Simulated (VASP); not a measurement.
# WSeS in VASP: a series of runs

One sheet, WSeS, is run at these levels: PBE+D3(BJ), PBE; tasks: single point, relaxation of the atoms.

All numbers are computed with VASP 6.6.1; they aren't measurements. Logs are shortened: lines on timing, memory, paths and dates and some standing lists are left out, and cuts for length are marked.

### Step 1. The sheet as given

The cell holds a sheet with vacuum, 6 atoms: a = 3.217 Å, b = 3.218 Å, c = 42.950 Å, α = 90.00°, β = 90.00°, γ = 120.00°.

The cell was built by a generator and needn't be a form met in nature.

### Step 2. Single point, PBE+D3(BJ)

INCAR

```
PREC = Accurate
ENCUT = 520
EDIFF = 1E-7
ISMEAR = 0
SIGMA = 0.02
LREAL = F
LASPH = T
NELM = 100
ALGO = Fast
ISIF = 2
LWAVE = F
LCHARG = T
LDIPOL = T
IDIPOL = 3
DIPOL = 0.5 0.5 0.320
GGA = PE
IVDW = 12
LELF = T
LVHAR = T
LVACPOTAV = T
NBANDS = 35
```

KPOINTS

```
regular mesh
0
Gamma
  12 12 1
```

POSCAR

```
WSeS
1.0
    3.2175000000      0.0000000000      0.0000000000
   -1.6087500000      2.7864367367      0.0000000000
    0.0000000000      0.0000000000     42.9500000031
S W Se
2 2 2
Direct
    0.6666666667      0.3333333333      0.2108946007
    0.6666666667      0.3333333333      0.2832826915
    0.3333333333      0.6666666667      0.2471065241
    0.6666666667      0.3333333333      0.3924784885
    0.3333333333      0.6666666667      0.3526884117
    0.3333333333      0.6666666667      0.4322920075
```

Potentials or basis: VASP PAW PBE potentials, release 64 (S, W_sv, Se).

Started as:

```sh
cat potpaw_PBE.64/S/POTCAR potpaw_PBE.64/W_sv/POTCAR potpaw_PBE.64/Se/POTCAR > POTCAR
mpirun -np 1 vasp_std > vasp.out
```

OUTCAR:

```text
PREC = Accurate
   ENCUT = 520
   EDIFF = 1E-7
   ISMEAR = 0
   LREAL = F
   LASPH = T
   NELM = 100
   ISIF = 2
   GGA = PE
   IVDW = 12
 IVDW          = 12

 ion  position               nearest neighbor table
   1  0.667  0.333  0.211-   3 2.42   3 2.42   3 2.42
   2  0.667  0.333  0.283-   3 2.42   3 2.42   3 2.42
   3  0.333  0.667  0.247-   2 2.42   2 2.42   2 2.42   1 2.42   1 2.42   1 2.42
   4  0.667  0.333  0.392-   5 2.52   5 2.52   5 2.52   6 2.52   6 2.52   6 2.52
   5  0.333  0.667  0.353-   4 2.52   4 2.52   4 2.52
   6  0.333  0.667  0.432-   4 2.52   4 2.52   4 2.52

  LATTYP: Found a hexagonal cell.
 ALAT       =     3.2175000000
 C/A-ratio  =    13.3488733498

  Lattice vectors:

 A1 = (   3.2175000000,   0.0000000000,   0.0000000000)
 A2 = (  -1.6087500000,   2.7864367367,   0.0000000000)
 A3 = (   0.0000000000,   0.0000000000,  42.9500000031)

Analysis of symmetry for initial positions (statically):
=====================================================================
 Subroutine PRICEL returns:
 Original cell was already a primitive cell.

 Routine SETGRP: Setting up the symmetry group for a
 hexagonal supercell.

 Subroutine GETGRP returns: Found  6 space group operations
 (whereof  6 operations were pure point group operations)
 out of a pool of 24 trial point group operations.

The static configuration has the point symmetry C_3v.

Analysis of symmetry for dynamics (positions and initial velocities):
=====================================================================
 Subroutine PRICEL returns:
 Original cell was already a primitive cell.

 Routine SETGRP: Setting up the symmetry group for a
 hexagonal supercell.

 Subroutine GETGRP returns: Found  6 space group operations
 (whereof  6 operations were pure point group operations)
 out of a pool of 24 trial point group operations.

The dynamic configuration has the point symmetry C_3v.

 Subroutine INISYM returns: Found  6 space group operations
 (whereof  6 operations are pure point group operations),
 and found     1 'primitive' translations

----------------------------------------------------------------------------------------

                                     Primitive cell

  volume of cell :     385.0622

  direct lattice vectors                    reciprocal lattice vectors
     3.217500000  0.000000000  0.000000000     0.310800311  0.179440643  0.000000000
    -1.608750000  2.786436737  0.000000000     0.000000000  0.358881286  0.000000000
     0.000000000  0.000000000 42.950000003     0.000000000  0.000000000  0.023282887

[... 99 lines left out ...]
   EFERMI =   0.00;   METHOD = LEGACY
   ISMEAR =     0;   SIGMA  =   0.02  broadening in eV -4-tet -1-fermi 0-gaus
   EFERMI_NEDOS =   21; number of points for ismear=-14 and -15
   IALGO  =     68    algorithm
   IMIX   =      4    mixing-type and parameters
     AMIX     =   0.40;   BMIX     =  1.00
     AMIX_MAG =   1.60;   BMIX_MAG =  1.00
  volume/ion in A,a.u.               =      64.18       433.09
  Fermi-wavevector in a.u.,A,eV,Ry     =   0.839909  1.587198  9.598194  0.705447
  Thomas-Fermi vector in A             =   1.954205
   LORBIT       =      0    0 simple, 1 ext, 2 COOP (PROOUT), +10 PAW based schemes
   GGA     = PE    functional components
   LHFCALC =     F    Hartree Fock is set to
   AEXX    =    0.0000 exact exchange contribution
   IVDW    =    12    specifies the selected vdW correction
   LEPSILON=     F    determine dielectric tensor
   LRPA    =     F    only Hartree local field effects (RPA)
 non-spin polarized calculation
 RMM-DIIS sequential band-by-band and
 Gauss-broadening in eV      SIGMA  =   0.02
  energy-cutoff  :      520.00
  volume of cell :      385.06
 maximum number of plane-waves:     10470
 NGX is ok and might be reduce to    24
   NGX = 11   NGY = 11   NGZ =159

 dipolmoment           0.000000      0.000000      0.001216 electrons x Angstroem

 number of electron      52.0000007 magnetization

 dipolmoment           0.000000      0.000000     -0.004263 electrons x Angstroem

 Free energy of the ion-electron system (eV)
  ---------------------------------------------------
  ext. energy  EPLUGINS =         0.00000000
  ---------------------------------------------------
  free energy    TOTEN  =       -45.13049217 eV

  energy without entropy =      -45.13049217  energy(sigma->0) =      -45.13049217

 E-fermi :  -1.4607     XC(G=0):  -3.4549

 val. band max:       -1.5672295044   @ k =   0.3333   0.3333   0.0000
 cond. band min:      -0.5628512873   @ k =   0.3333   0.3333   0.0000
 fundamental gap:      1.0043782171
 Fermi energy:        -1.4607037082

 k-point     1 :       0.0000    0.0000    0.0000
  band No.  band energies     occupation
      1     -76.2865      2.00000
      2     -75.5158      2.00000
      3     -40.4966      2.00000
      4     -40.3854      2.00000
      5     -40.3854      2.00000
      6     -39.8104      2.00000
[... 711 lines left out ...]
     34       3.5816      0.00000
     35       4.3759      0.00000

------------------------ aborting loop because EDIFF is reached ----------------------------------------

 vacuum level on the upper side and lower side of the slab       (xc-potential included)        -0.097        -0.042

 Edisp (eV)   -2.32349

 E8    (eV) :    -1.0422

  FORCE on cell =-STRESS in cart. coord.  units (eV):
  Direction    XX          YY          ZZ          XY          YZ          ZX
  --------------------------------------------------------------------------------------
  -------------------------------------------------------------------------------------
  Total       0.06390     0.06390     0.15122    -0.00000     0.00000     0.00000
  in kB       0.26587     0.26587     0.62919    -0.00000     0.00000     0.00000
  external pressure =        0.39 kB  Pullay stress =        0.00 kB

 VOLUME and BASIS-vectors are now :
 -----------------------------------------------------------------------------
  energy-cutoff  :      520.00
  volume of cell :      385.06
      direct lattice vectors                 reciprocal lattice vectors
     3.217500000  0.000000000  0.000000000     0.310800311  0.179440643  0.000000000
    -1.608750000  2.786436737  0.000000000     0.000000000  0.358881286  0.000000000
     0.000000000  0.000000000 42.950000003     0.000000000  0.000000000  0.023282887

 POSITION                                       TOTAL-FORCE (eV/Angst)
 -----------------------------------------------------------------------------------
      1.60875      0.92881      9.05792         0.000000      0.000000     -0.001142
      1.60875      0.92881     12.16699        -0.000000     -0.000000      0.004134
     -0.00000      1.85762     10.61323         0.000000     -0.000000     -0.005399
      1.60875      0.92881     16.85695        -0.000000      0.000000      0.002666
     -0.00000      1.85762     15.14797        -0.000000     -0.000000     -0.049333
     -0.00000      1.85762     18.56694        -0.000000     -0.000000      0.049075
 -----------------------------------------------------------------------------------
    total drift:                               -0.000000      0.000000      0.000772

  FREE ENERGIE OF THE ION-ELECTRON SYSTEM (eV)
  ---------------------------------------------------
  free  energy   TOTEN  =       -47.4539777863 eV

  energy  without entropy=      -47.4539777863  energy(sigma->0) =      -47.45397779

 vacuum level on the upper side and lower side of the slab         3.428         3.514
```

OSZICAR:

```text
N       E                     dE             d eps       ncg     rms          rms(c)
DAV:   1     0.455368354112E+03    0.45537E+03   -0.25915E+04  1642   0.119E+03
DAV:   2    -0.456861423014E+01   -0.45994E+03   -0.44837E+03  1829   0.281E+02
DAV:   3    -0.463341317337E+02   -0.41766E+02   -0.41456E+02  1713   0.835E+01
DAV:   4    -0.474508714915E+02   -0.11167E+01   -0.11095E+01  1700   0.153E+01
[... 18 lines left out ...]
RMM:  23    -0.451304911011E+02   -0.34472E-05   -0.12127E-07  1132   0.777E-04    0.582E-04
RMM:  24    -0.451304913741E+02   -0.27305E-06   -0.99687E-09   741   0.399E-04    0.302E-04
RMM:  25    -0.451304919654E+02   -0.59123E-06   -0.14476E-08   738   0.384E-04    0.554E-05
RMM:  26    -0.451304921105E+02   -0.14513E-06   -0.49313E-09   582   0.315E-04    0.660E-05
RMM:  27    -0.451304921715E+02   -0.61009E-07   -0.27221E-09   514   0.302E-04
   1 F= -.47453978E+02 E0= -.47453978E+02  d E =-.748970E-16
```

stdout:

```text
POSCAR found type information on POSCAR S W Se
 POSCAR found :  3 types and       6 ions
 scaLAPACK will be used
 LDA part: xc-table for (Slater+PW92), standard interpolation
 POSCAR, INCAR and KPOINTS ok, starting setup
 FFT: planning ... GRIDC
 FFT: planning ... GRID_SOFT
 FFT: planning ... GRID
 WAVECAR not read
 entering main loop
WARNING in EDDRMM: call to ZHEGV failed, returncode =   8  4     30
WARNING in EDDRMM: call to ZHEGV failed, returncode =   8  4     30
 num prob RMM:  26    -0.451304921105E+02   -0.14513E-06   -0.49313E-09   582   0.315E-04    0.660E-05
```

Wall time 5.1 min (1 thread of Intel Xeon 6975P-C (Granite Rapids), shared host); peak memory 0.59 GiB.

Results:

```
Free energy                            : -47.4540 eV
Largest force                          : 0.049 eV/Å
Band gap on the k mesh                 : 1.00 eV, direct
Dispersion energy per atom             : -0.387 eV
Ionisation potential of the upper face : 5.00 eV
```

Forces on the atoms (eV/Å):
```
S    0.000  0.000 -0.001
S    0.000  0.000  0.004
W    0.000  0.000 -0.005
W    0.000  0.000  0.003
Se   0.000  0.000 -0.049
Se   0.000  0.000  0.049
```

Caveat: spin-orbit coupling is left out, which moves the levels of the heavy elements. As with any semilocal functional, this PBE gap is likely too small.

### Step 3. Relaxation of the atoms, PBE+D3(BJ)

This run uses another cell than the first one, of 41.20 Å³/atom, 0.642 times its volume.

INCAR

```
SYSTEM = WSeS
  PREC = Accurate
  ENCUT = 520
  EDIFF = 1E-7
  ISMEAR = 0
  SIGMA = 0.02
  LREAL = .False.
  LASPH = .True.
  NELM = 100
  ALGO = Fast
  ISIF = 2
  LWAVE = .False.
  LCHARG = .False.
  LDIPOL = .True.
  IDIPOL = 3
  DIPOL = 0.5 0.5 0.498
  GGA = PE
  IVDW = 12
  IBRION = 2
  NSW = 100
  EDIFFG = -0.005
```

KPOINTS

```
Automatic mesh
0
Gamma
  12 12 1
  0 0 0
```

POSCAR

```
WSeS
1.0
    3.2175000000      0.0000000000      0.0000000000
   -1.6087500000      2.7864367367      0.0000000000
    0.0000000000      0.0000000000     27.5750000000
S W Se
2 2 2
Direct
    0.6666666667      0.3333333333      0.3263825929
    0.6666666667      0.3333333333      0.4402538531
    0.3333333333      0.6666666667      0.3833182230
    0.6666666667      0.3333333333      0.6128739801
    0.3333333333      0.6666666667      0.5521305530
    0.3333333333      0.6666666667      0.6736174071
```

Potentials or basis: VASP PAW PBE potentials, release 64 (S, W_sv, Se).

Started as:

```sh
cat potpaw_PBE.64/S/POTCAR potpaw_PBE.64/W_sv/POTCAR potpaw_PBE.64/Se/POTCAR > POTCAR
mpirun -np 1 vasp_std > vasp.out
```

Wall time 25 min (1 thread of Intel Xeon 6975P-C (Granite Rapids), shared host); peak memory 0.47 GiB.

The run converged. Its results:

```yaml
Free_energy: -47.4568 eV
Energy_gained_by_relaxing: 5.4 meV/atom
Ionic_steps: 27
Largest_force_after_relaxing: 0.003 eV/Å
Band_gap_on_the_k_mesh: 1.00 eV, direct
Dispersion_energy_per_atom: -0.387 eV
```

Forces on the atoms (eV/Å):
```
S    0.000  0.000  0.003
S    0.000  0.000 -0.002
W    0.000  0.000 -0.001
W    0.000  0.000 -0.003
Se   0.000  0.000  0.002
Se   0.000  0.000  0.001
```

The path:
```
step  energy change (eV)  largest force (eV/Å)  pressure (GPa)
   1              0.0000                0.7247            0.49
   2             -0.0306                0.0908           -0.03
   3             -0.0309                0.0246           -0.08
   4             -0.0309                0.0356           -0.07
   5             -0.0309                0.0332           -0.07
   6             -0.0309                0.0360           -0.07
   7             -0.0310                0.0327           -0.08
   8             -0.0311                0.0231           -0.09
   9             -0.0312                0.0478           -0.12
  10             -0.0311                0.1171           -0.17
  11             -0.0312                0.0684           -0.13
  12             -0.0313                0.0681           -0.13
  13             -0.0314                0.0665           -0.13
  14             -0.0315                0.0642           -0.12
  15             -0.0318                0.0592           -0.11
  16             -0.0319                0.1322           -0.08
  17             -0.0320                0.1257           -0.08
  18             -0.0321                0.1053           -0.06
  19             -0.0323                0.0656           -0.04
  20             -0.0321                0.0262            0.02
  21             -0.0323                0.0417           -0.02
  22             -0.0324                0.0333           -0.02
  23             -0.0324                0.0206           -0.02
  24             -0.0324                0.0210           -0.02
  25             -0.0324                0.0130           -0.02
  26             -0.0325                0.0074           -0.01
  27             -0.0325                0.0032           -0.01
```

Final structure:
```cif
data_structure
_symmetry_space_group_name_H-M 'P 1'
_symmetry_Int_Tables_number 1
_cell_length_a 3.2175
_cell_length_b 3.2175
_cell_length_c 27.5750
_cell_angle_alpha 90.000
_cell_angle_beta 90.000
_cell_angle_gamma 120.000
_cell_volume 247.22
loop_
_atom_site_label
_atom_site_type_symbol
_atom_site_fract_x
_atom_site_fract_y
_atom_site_fract_z
_atom_site_occupancy
S1 S 0.66667 0.33333 0.32837 1
S2 S 0.66667 0.33333 0.44114 1
W1 W 0.33333 0.66667 0.38478 1
W2 W 0.66667 0.33333 0.61142 1
Se1 Se 0.33333 0.66667 0.54933 1
Se2 Se 0.33333 0.66667 0.67353 1
```

Levels at points of the mesh, in eV from the valence-band top:
```tsv
k point	band 23	band 24	band 25	band 26	band 27	band 28	band 29	band 30
(0.00, 0.00, 0.00)	-0.95	-0.95	-0.81	-0.07	2.13	2.13	2.32	2.32
(0.50, 0.00, 0.00)	-2.05	-1.57	-1.09	-0.67	2.04	2.50	2.78	2.91
```

Caveat: spin-orbit coupling is left out, which moves the levels of the heavy elements. A hybrid or GW would open this gap; PBE tends to underestimate it.

(Continued in part 2 of 2.)
